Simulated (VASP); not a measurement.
Input:

```
CELL_PARAMETERS angstrom
      0.00000     4.90170     4.90170
      4.90170     0.00000     4.90170
      4.90170     4.90170     0.00000
ATOMIC_POSITIONS crystal
  Ti 0.12500 0.12500 0.62500
  Ti 0.12500 0.62500 0.12500
  Ti 0.12500 0.12500 0.12500
  Ti 0.62500 0.12500 0.12500
  S  0.37258 0.37258 0.37258
  S  0.36773 0.87742 0.87742
  S  0.37258 0.37258 0.88227
  S  0.87742 0.36773 0.87742
  S  0.88227 0.37258 0.37258
  S  0.87742 0.87742 0.87742
  S  0.37258 0.88227 0.37258
  S  0.87742 0.87742 0.36773
```

These are r2SCAN meta-GGA, VASP's PBE PAW potentials (set 64) (plane waves; VASP) values and carry that method's errors. Settings: 400 eV cut-off, 6×6×6 Γ-centred mesh, tetrahedra with Blöchl corrections, potentials Ti_sv S.

### Question
Give the energies of bands 43 to 56 at the high-symmetry points, in eV from the Fermi level.

### Answer

```json
[
 {"band": "43", "Γ": "-1.65", "X": "-2.17", "U": "-1.92", "L": "-1.81", "W": "-1.99"},
 {"band": "44", "Γ": "-1.65", "X": "-2.17", "U": "-1.91", "L": "-1.42", "W": "-1.99"},
 {"band": "45", "Γ": "-1.65", "X": "-1.29", "U": "-1.51", "L": "-1.42", "W": "-1.48"},
 {"band": "46", "Γ": "-0.14", "X": "-1.29", "U": "-1.47", "L": "-1.25", "W": "-1.48"},
 {"band": "47", "Γ": "-0.14", "X": "-0.98", "U": "-1.20", "L": "-0.51", "W": "-1.24"},
 {"band": "48", "Γ": "0.02", "X": "-0.98", "U": "-0.88", "L": "-0.51", "W": "-1.24"},
 {"band": "49", "Γ": "0.02", "X": "0.62", "U": "0.70", "L": "0.61", "W": "1.07"},
 {"band": "50", "Γ": "0.02", "X": "0.62", "U": "1.04", "L": "0.61", "W": "1.07"},
 {"band": "51", "Γ": "0.54", "X": "1.34", "U": "1.25", "L": "1.19", "W": "1.14"},
 {"band": "52", "Γ": "1.02", "X": "1.34", "U": "1.29", "L": "1.46", "W": "1.14"},
 {"band": "53", "Γ": "1.02", "X": "1.74", "U": "1.55", "L": "1.55", "W": "1.66"},
 {"band": "54", "Γ": "1.02", "X": "1.75", "U": "1.73", "L": "1.55", "W": "1.66"},
 {"band": "55", "Γ": "1.74", "X": "1.85", "U": "1.75", "L": "1.65", "W": "1.77"},
 {"band": "56", "Γ": "1.74", "X": "1.87", "U": "1.86", "L": "1.65", "W": "1.77"}
]
```

It has no gap at this level: it comes out as a metal or semimetal.

The structure comes from a computed database's TiS2 entry (Fd-3m); how it stands against other phases isn't given here. It was relaxed first.
